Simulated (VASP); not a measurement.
A convergence study with VASP on CsCl (CsCl type): one setting is varied, all else stays as given below, so the limit is that of these other settings. The cell's lengths are 1 % over those of the tabulated start and one atom is moved, so it is off equilibrium.

```
CELL_PARAMETERS angstrom
      4.16120     0.00000     0.00000
      0.00000     4.16120     0.00000
      0.00000     0.00000     4.16120
ATOMIC_POSITIONS crystal
  Cs 0.00000 0.00000 0.00000
  Cl 0.51456 0.50000 0.50000
```

All values below come from PBE GGA, VASP's PBE PAW potentials (set 64) (plane waves; VASP 6.6.1). The tightest run used: 1000 eV cut-off, 7×7×7 Γ-centred mesh, Gaussian smearing of 0.050 eV, potentials Cs_sv Cl.

Gaps are read on the run's mesh, which can miss a band edge.

Q: The settings run are ENCUT = 150; ENCUT = 200; ENCUT = 250; ENCUT = 300; ENCUT = 350; ENCUT = 400; ENCUT = 450; ENCUT = 500; ENCUT = 550; ENCUT = 600; ENCUT = 650; ENCUT = 700; ENCUT = 750; ENCUT = 800; ENCUT = 850; ENCUT = 1000. From which on does the stress (every component) stay within 0.1 GPa of the tightest run?

A: From ENCUT = 350 on: it is off by 0.03 there and by no more than 0.1 in any finer run, while ENCUT = 300 is off by 0.19.
| setting | E (eV/atom) | pressure (GPa) | largest force (eV/Å) | gap on the mesh (eV) | plane waves | difference judged (GPa) |
|---|---|---|---|---|---|---|
| ENCUT = 150 | -3.3084 | -17.50 | 0.049 | 4.998 | 308 | 18.08 |
| ENCUT = 200 | -3.2585 | -4.45 | 0.044 | 5.120 | 474 | 5.02 |
| ENCUT = 250 | -3.2678 | -0.55 | 0.044 | 5.125 | 663 | 1.12 |
| ENCUT = 300 | -3.2677 | 0.39 | 0.044 | 5.134 | 870 | 0.19 |
| ENCUT = 350 | -3.2679 | 0.54 | 0.044 | 5.135 | 1084 | 0.03 |
| ENCUT = 400 | -3.2677 | 0.54 | 0.044 | 5.135 | 1357 | 0.04 |
| ENCUT = 450 | -3.2677 | 0.53 | 0.044 | 5.136 | 1582 | 0.05 |
| ENCUT = 500 | -3.2678 | 0.54 | 0.044 | 5.137 | 1841 | 0.04 |
| ENCUT = 550 | -3.2678 | 0.56 | 0.044 | 5.138 | 2128 | 0.02 |
| ENCUT = 600 | -3.2679 | 0.57 | 0.044 | 5.138 | 2469 | 0.00 |
| ENCUT = 650 | -3.2679 | 0.58 | 0.044 | 5.138 | 2729 | 0.00 |
| ENCUT = 700 | -3.2679 | 0.57 | 0.044 | 5.137 | 3052 | 0.00 |
| ENCUT = 750 | -3.2679 | 0.57 | 0.044 | 5.137 | 3407 | 0.00 |
| ENCUT = 800 | -3.2679 | 0.57 | 0.044 | 5.137 | 3755 | 0.01 |
| ENCUT = 850 | -3.2678 | 0.57 | 0.044 | 5.137 | 4072 | 0.00 |
| ENCUT = 1000 | -3.2677 | 0.58 | 0.044 | 5.137 | 5192 | 0.00 |

Left out are rungs that failed or repeat a setting and relaxations that didn't move; long series are thinned to 24 rows.

The compound is CsCl in the CsCl type structure. The cell was not relaxed at this level, it is distorted from the ideal structure.
